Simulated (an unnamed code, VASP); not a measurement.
# SnTeSe: VASP beside the unnamed code, part 2 of 2

Wanted: the spread between two codes on one cell, functional and k mesh. The cell is taken from a series of runs on this material, whose earlier steps may have relaxed, scaled, displaced or heated it; both programs get it as it stands.

VASP 6.6.1 and the unnamed code.

So far: Set-up; VASP: zone-centre phonons, PBE.

### Step 3. The unnamed code: zone-centre phonons, PBE

Level of this step: the unnamed code beside VASP: Kohn-Sham DFT, plane waves, PBE (unnamed code).

The unnamed code runs on its PAW soft_1 files.

The same cell, functional, mesh and smearing now go to the unnamed code, which takes its cutoff from its data sets.

File input.yaml:

```yaml
crystal:
  lattice:
    - [4.0724645243, 0.0, 0.0]
    - [-2.0362322621, 3.526857734, 0.0]
    - [0.0, 0.0, 30.0]
  atoms:
    - { symbol: Sn, position: [0.0, 0.0, 0.3350168903] }
    - { symbol: Se, position: [0.3333333333, 0.6666666667, 0.3864219934] }
    - { symbol: Te, position: [0.6666666667, 0.3333333333, 0.2752277828] }
  periodic: [true, true, false]
kpoints:
  mp_grid: { grid: [12, 12, 1] }
hamiltonian:
  xc: pbe
  pseudopotentials: { kind: paw, paw: { folder: soft_1 } }
scf:
  occupations: { method: methfessel_paxton, width: 0.2 }
output:
  eigenvalues: true
phonons:
  method: dfpt
```

Started as:

```sh
> dft run input.yaml --threads 8 --pin off --max-ram 16384MiB --backend cpu --events-out ev --progress --plain --runs-dir out
```

Numbers of over 12 decimals in the logs are rounded to 6 here.

The program printed:

```text
Engine: dft, x86_64-unknown-linux-gnu
Pseudopotentials: kind: paw
Pseudopotential: Sn, paw, valence charge 14, recommended cutoff 420 eV (normal), soft_1/Sn.paw
Pseudopotential: Se, paw, valence charge 16, recommended cutoff 420 eV (normal), soft_1/Se.paw
Pseudopotential: Te, paw, valence charge 16, recommended cutoff 420 eV (normal), soft_1/Te.paw
Functional definition: PBE
  parameter kappa = 0.804
  parameter beta = 0.066725
  exchange = pbe_x(kappa = kappa, mu = beta*pi^2/3)
  correlation = pbe_c(beta = beta)
Crystal: 3 atoms, lattice volume = 430.890 Å³
Basis set: ecut = 420 eV, 8393 PW (Γ), exchange–correlation on 60×60×432 points (8 copies of the dense FFT grid, shifted against one another)
Bands: 28, of which v1, the nominal top of the filled ones, is band 23 counted from 1 (22 counted from 0)
Symmetry: 6 space group operations
k-points: 43 of 144 (irreducible under 2 space group operations, time reversal used)
Non-local potential: Sn, projectors of the file, l = 0: 2, l = 1: 2, l = 2: 2, l = 3: 1
Non-local potential: Se, projectors of the file, l = 0: 2, l = 1: 2, l = 2: 3, l = 3: 1
Non-local potential: Te, projectors of the file, l = 0: 2, l = 1: 2, l = 2: 2, l = 3: 1
PAW form: soft (Blöchl's): semilocal exchange-correlation on the pseudo side does not see the compensation charge
PAW one-centre angular grid: Sn, 590 points (default); XC on 64 Gauss nodes
PAW one-centre angular grid: Se, 590 points (default); XC on 64 Gauss nodes
PAW one-centre angular grid: Te, 590 points (default); XC on 64 Gauss nodes
Initial density: superposition of atomic densities (neutral atoms: chi_scale 0, normalization atom)
Initial wavefunctions: pseudopotential atomic-orbital guess
Functional: x = pbe(κ = 0.804, μ = 0.219515), c = pbe(β = 0.066725)
iter 1 solved again at ethr=2.05e-3 eV; its pass at ethr=3.10e-3 eV (dr2=9.45e-1 eV) is discarded
SCF iter   1: F=—  HF=-18474.143314 eV  |F-HF|=—  |Δ(HF+E_count)|=         —  Δρ=1.11e-2  dr2=9.55e-1  ethr=2.05e-3  ⟨swp⟩=1.2  Hψ=9451  notcnv=0
preconditioner: auto → LDOS  [metal: Δε(μ)=0.130 eV  Ē_g=8.900 eV  σ=0.200 eV  W_gap=0.44  n_scr=46 (ndim 8)  ℏωp=7.2 eV  f_vac=0.756  D(μ)=0.71/eV (n_scr^D=4)  β→1.0]
SCF iter   2: F=—  HF=-18474.181575 eV  |F-HF|=—  |Δ(HF+E_count)|=   3.83e-2  S|Δr|=    0.00e0  Δρ=8.83e-3  dr2=1.82e0  ethr=2.05e-3  ⟨swp⟩=4.2  Hψ=3067  notcnv=0  defer=9
SCF iter   3: F=—  HF=-18473.945336 eV  |F-HF|=—  |Δ(HF+E_count)|=   2.36e-1  S|Δr|=    0.00e0  Δρ=1.71e-3  dr2=8.26e-2  ethr=2.05e-3  ⟨swp⟩=3.4  Hψ=2168  notcnv=0  defer=14
SCF iter   4: F=—  HF=-18473.938452 eV  |F-HF|=—  |Δ(HF+E_count)|=   6.88e-3  S|Δr|=    0.00e0  Δρ=6.05e-4  dr2=2.72e-3  ethr=1.80e-4  ⟨swp⟩=2.5  Hψ=1843  notcnv=0  defer=14
SCF iter   5: F=—  HF=-18473.937900 eV  |F-HF|=—  |Δ(HF+E_count)|=   5.52e-4  S|Δr|=    0.00e0  Δρ=1.31e-4  dr2=8.64e-5  ethr=5.91e-6  ⟨swp⟩=3.0  Hψ=1974  notcnv=0  defer=14
SCF iter   6: F=—  HF=-18473.937983 eV  |F-HF|=—  |Δ(HF+E_count)|=   8.33e-5  S|Δr|=    0.00e0  Δρ=4.45e-5  dr2=2.10e-5  ethr=1.88e-7  ⟨swp⟩=3.7  Hψ=2609  notcnv=0  defer=14
SCF iter   7: F=—  HF=-18473.937987 eV  |F-HF|=—  |Δ(HF+E_count)|=   3.84e-6  S|Δr|=    0.00e0  Δρ=1.38e-5  dr2=7.36e-7  ethr=4.56e-8  ⟨swp⟩=3.0  Hψ=1988  notcnv=0  defer=14
SCF iter   8: F=—  HF=-18473.938038 eV  |F-HF|=—  |Δ(HF+E_count)|=   5.13e-5  S|Δr|=    0.00e0  Δρ=5.05e-6  dr2=1.71e-7  ethr=1.60e-9  ⟨swp⟩=3.0  Hψ=2331  notcnv=0  defer=14
SCF iter   9: F=—  HF=-18473.938038 eV  |F-HF|=—  |Δ(HF+E_count)|=   1.48e-8  S|Δr|=    0.00e0  Δρ=1.34e-6  dr2=6.53e-9  ethr=3.73e-10  ⟨swp⟩=3.0  Hψ=2199  notcnv=0  defer=14
SCF iter  10: F=—  HF=-18473.938039 eV  |F-HF|=—  |Δ(HF+E_count)|=   4.73e-8  S|Δr|=    0.00e0  Δρ=4.49e-7  dr2=1.35e-9  ethr=1.42e-11  ⟨swp⟩=3.0  Hψ=2533  notcnv=0  defer=14
SCF iter  11: F=—  HF=-18473.938039 eV  |F-HF|=—  |Δ(HF+E_count)|=   1.76e-9  S|Δr|=    0.00e0  Δρ=1.00e-7  dr2=3.87e-11  ethr=2.93e-12  ⟨swp⟩=2.9  Hψ=2315  notcnv=0  defer=14
SCF iter  12: F=-18473.938039 eV  HF=-18473.938039 eV  |F-HF|=3.86e-10  |Δ(HF+E_count)|=   1.28e-9  S|Δr|=    0.00e0  Δρ=3.19e-8  dr2=5.12e-12  ethr=1.00e-12  ⟨swp⟩=18.2  Hψ=8686  notcnv=0
SCF 1 converged in 12 iterations: F = -18473.938039 eV  dr2 = 5.12e-12
  greatest PAW one-centre occupation: 1.000 electrons in one spin orbital (limit 2), on the Se atom at site 1 (counted from 0), in its partial waves of l = 2
DFPT response loops at Γ: preconditioner auto → none (partly filled bands, converged f_vac=0.761); β = 0.50; Broyden in place of MSR1
SCF converged after 12 iterations
Stability not checked: this state was not tested for a lower state beside it, because cold or Methfessel-Paxton smearing, or corrected tetrahedra, fill the levels in a way that the test cannot read (fill_not_monotonic; see scf.lower_state_search)
Free energy (F): -18473.938039 eV
Harris-Foulkes:  -18473.938039 eV  (|F-HF|=3.86e-10)
Internal energy: -18473.937845 eV  (E = F + TS)
E sigma→0 (E₀):  -18473.937990 eV
Entropy (-TS):   -0.000194 eV (-0.065 meV/atom)
Fermi energy:    -5.401004 eV
Step filling:    the computed levels leave a gap of 0.0000 eV = 0.0 smearing widths at the electron count; against every level under it full and every level over it empty, smearing changes F+E_penalty+E_count by -1.385 meV and its σ→0 estimate by -1.337 meV
--- Per-component energies (eV) ---
  E_band       = -1376.207175
  E_kinetic    = 448.444022
  E_local      = -82837.080844  (includes V_loc(G=0)·N_el)
  E_nonlocal   = -143.423923
  E_hartree    = 41168.031835
  E_xc         = -331.194525
  E_vxc        = -269.619149  (∫ρ·V_xc dr)
  E_paw        = -11172.584761  (= ΣΔE_a)
  E_vpaw       = -910.590986  (= ΣTr[D̂ρ^β])
  E_aug_tail   = 0.000032  (compensation charges beyond the density's cutoff)
  E_ewald      = 34393.870319
  E_smearing   = -0.000194  (= −TS)
  E_closure    = 0.000000  (closes the sum)
  Σ components = -18473.938039   (vs F -18473.938039, Δ=0.00e0)
--- Band table (eV; the first three rows and the last of 43) ---
  k-point 0: bands = [... 19 lower, -6.5539, -6.5539, -5.4262, -5.4262, -4.8323, -2.8479, -1.8907, -1.8907, ... 1 higher]
  k-point 1: bands = [... 19 lower, -6.6973, -6.6881, -5.9150, -5.4483, -4.4456, -2.5091, -1.9094 (-1.9094°), -1.7448, ... 1 higher]
  k-point 2: bands = [... 19 lower, -6.9996, -6.8187, -6.5298, -5.5329, -4.1540, -2.4460, -1.3955 (-1.3955°), -1.2518, ... 1 higher]
  k-point 42: bands = [... 19 lower, -8.7787, -8.0015, -6.8209, -6.1489, -4.3603, -1.5628, -0.7395, -0.3836, ... 1 higher]
  ° read free of the cell's end (the report's vacuum.weakly_bound_levels)
--- Phonons (Γ-DFPT): 6 representative perturbations + reference, on 43 of 144 k-points (Σ response iterations 23) ---
  k mesh reduced under 2 symmetry operations, with k and −k counted as one. Each operation leaves every solved perturbation unchanged. A smaller set is not used because it would not reduce the number of displacements times k-points to solve
  ASR residual: 1.443e-4 → 0.000e0 eV/Å²; symmetrization residual: 2.581e-5 eV/Å²
  ASR residual per site (eV/Å²): 1.44e-4 6.12e-5 5.14e-5
  Γ frequencies (cm⁻¹): 0.00 0.00 0.00 76.51 76.51 108.14 108.14 130.89 202.67
  non-analytic LO–TO correction: not included (Born effective charges unavailable; polar crystals: no LO–TO splitting at Γ)
```

Wall time 43 s (8 threads of AMD EPYC 7B13 (Zen 3), shared host); peak memory 2.4 GiB.

Reading the cycles: dr2 is the Hartree energy of the density residual (eV), the measure of convergence; HF is the Harris–Foulkes estimate of the energy, which meets the free energy F at convergence.

### Step 4. Side by side

Known differences besides the potentials themselves: the unnamed code cuts the interaction across the vacuum, VASP repeats the sheet without a dipole correction; the data sets hold 46 valence electrons in the unnamed code (on its PAW soft_1 files) and 26 in VASP; the cutoff is 420 eV in the unnamed code and 500 eV in VASP. Total energies have different zeros and are not compared.

Compared:

| quantity | unnamed code | VASP | difference |
| --- | --- | --- | --- |
| optical mode 1 to 2 (cm⁻¹) | 76.5 | 76.3 | +0.26 % |
| optical mode 3 to 4 (cm⁻¹) | 108.1 | 107.6 | +0.50 % |
| optical mode 5 (cm⁻¹) | 130.9 | 131.0 | -0.09 % |
| optical mode 6 (cm⁻¹) | 202.7 | 203.0 | -0.16 % |

Modes are paired by rising frequency, not by their patterns, so a pair may set unlike modes beside each other; they are those without the splitting of longitudinal modes. Where the cell holds vacuum, a pressure given here is an average over it and none of the material.

### Step 5. Summary of results

| Property | Result |
| --- | --- |
| r.m.s. difference of the optical zone-centre modes, each program's sorted by frequency (zone-centre phonons, PBE) | 0.36 cm⁻¹ |
| difference in optical mode 3 to 4 (zone-centre phonons, PBE) | +0.5 % |

The r.m.s. difference of the optical zone-centre modes, each program's sorted by frequency is 0.36 cm⁻¹ (zone-centre phonons, PBE). The data sets hold unlike numbers of valence electrons (46 in the unnamed code and 26 in VASP), so part of the differences may come from the potentials. Among the rows given in per cent, the largest difference of the zone-centre phonons, PBE pair is in optical mode 3 to 4, +0.5 %. How closely two codes agree says nothing of how well the functional describes the real material.

[Lines on the potential files, build, host, timing and source positions are cut from VASP's logs without a mark.]

[Logs are printed without paths, hosts, clocks, repeated set-up lines and the standing remarks that a program may print on its own settings, such as how far it seeks lower states.]

[Hosts, paths, dates, database ids (printed as entryN), source tags and the programs' standing remarks are cut or masked in the printed files.]

[VASP runs that did not converge can be left out without a line of their own.]
